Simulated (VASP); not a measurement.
All values below come from PBEsol GGA, VASP's PBE PAW potentials (set 64) (plane waves; VASP).

VASP ran on this input.

KPOINTS:
```
K-points
0
G
12 12 1
```

**INCAR**
```
SYSTEM = PbI2 monolayer
PREC = Normal
ENCUT = 400
EDIFF = 1E-6
NELM = 100
ALGO = Normal
LREAL = .FALSE.
LASPH = .TRUE.
ISMEAR = 0
SIGMA = 0.05
GGA = PS
LMAXMIX = 4
LWAVE = .FALSE.
LCHARG = .FALSE.
NELMIN = 4
LVHAR = .TRUE.
LORBIT = 11
```

POSCAR:
```
PbI2 monolayer
4.5474180
  0.9999999666   0.0000000000   0.0000000000
 -0.4999999833   0.8660254083   0.0000000000
  0.0000000000   0.0000000000   4.3597056286
I Pb
2 1
Direct
  0.6666670000   0.3333330000   0.4060686422
  0.3333330000   0.6666670000   0.5939313578
  0.0000000000   0.0000000000   0.5000000000
```

POTCAR, in this order: I Pb_d (PBE.64 set). Program: vasp_std. Read from the step before: WAVECAR.

What VASP printed:

**OSZICAR**
```
       N       E                     dE             d eps       ncg     rms          rms(c)
DAV:   1    -0.930342464571E+01   -0.93034E+01   -0.70142E-04   706   0.374E-01    0.172E-02
DAV:   2    -0.930341763706E+01    0.70086E-05   -0.18103E-05   806   0.276E-02    0.311E-03
DAV:   3    -0.930341565802E+01    0.19790E-05   -0.54571E-06   702   0.114E-02    0.351E-03
DAV:   4    -0.930341498424E+01    0.67378E-06   -0.10638E-06   570   0.579E-03
   1 F= -.93034150E+01 E0= -.93034150E+01  d E =-.300223E-11
```

File OUTCAR:
```
------------------------ aborting loop because EDIFF is reached ----------------------------------------
  FORCE on cell =-STRESS in cart. coord.  units (eV):
  Direction    XX          YY          ZZ          XY          YZ          ZX
  --------------------------------------------------------------------------------------
  Total       -0.1104288     -0.1104289     -0.0827419      0.0000000      0.0000000      0.0000000
  in kB       -0.4983227     -0.4983228     -0.3733823      0.0000000      0.0000000      0.0000000
  external PRESSURE =      -0.4566759 kB  Pullay stress =       0.0000000 kB
  volume of cell :      355.04
      direct lattice vectors                 reciprocal lattice vectors
     4.547417848  0.000000000  0.000000000     0.219905017  0.126962216  0.000000000
    -2.273708924  3.938179530  0.000000000     0.000000000  0.253924432  0.000000000
     0.000000000  0.000000000 19.825403850     0.000000000  0.000000000  0.050440334
  FREE ENERGIE OF THE ION-ELECTRON SYSTEM (eV)
  ---------------------------------------------------
  free  energy   TOTEN  =        -9.3034149842 eV

  energy  without entropy=       -9.3034149842  energy(sigma->0) =       -9.30341498

 total charge

# of ion       s       p       d       tot
------------------------------------------
    1        1.511   2.757   0.010   4.279
    2        1.511   2.757   0.010   4.279
    3        1.488   0.496   9.836  11.820
--------------------------------------------------
tot          4.511   6.010   9.857  20.378
```
(Selected blocks of OUTCAR.)

**OUTCAR**
```
 val. band max:       -3.2915327976   @ k =   0.1667   0.0833   0.0000

 cond. band min:      -0.8245628674   @ k =   0.0000   0.0000   0.0000


 Fermi energy:        -3.0628679561

 k-point     1 :       0.0000    0.0000    0.0000
  band No.  band energies     occupation
      1     -19.0996      2.00000
      2     -19.0996      2.00000
      3     -19.0834      2.00000
      4     -19.0757      2.00000
      5     -19.0757      2.00000
      6     -15.1934      2.00000
      7     -14.6448      2.00000
      8      -9.8981      2.00000
      9      -4.3906      2.00000
     10      -4.1010      2.00000
     11      -4.1010      2.00000
     12      -3.8493      2.00000
     13      -3.8493      2.00000
     14      -3.6608      2.00000
     15      -0.8246      0.00000
     16       0.1824      0.00000
     17       0.1824      0.00000
     18       2.4563      0.00000

 k-point     2 :       0.0833    0.0000    0.0000
  band No.  band energies     occupation
      1     -19.1023      2.00000
      2     -19.0986      2.00000
      3     -19.0825      2.00000
      4     -19.0764      2.00000
      5     -19.0754      2.00000
      6     -15.1623      2.00000
      7     -14.6264      2.00000
      8      -9.9268      2.00000
      9      -4.4530      2.00000
     10      -4.3823      2.00000
     11      -4.2044      2.00000
     12      -4.0309      2.00000
     13      -3.8274      2.00000
     14      -3.4340      2.00000
     15      -0.5954      0.00000
     16       0.1277      0.00000
     17       0.2556      0.00000
     18       2.6051      0.00000

 k-point     3 :       0.1667    0.0000    0.0000
  band No.  band energies     occupation
      1     -19.1099      2.00000
      2     -19.0963      2.00000
      3     -19.0808      2.00000
      4     -19.0772      2.00000
      5     -19.0742      2.00000
      6     -15.0731      2.00000
      7     -14.5765      2.00000
      8     -10.0134      2.00000
      9      -4.9756      2.00000
...
```

Unless said otherwise, spin-orbit coupling is left out, though it shifts the bands of the heavy elements here.

The cell is a sheet with vacuum, built from PbI2 (1T layered).
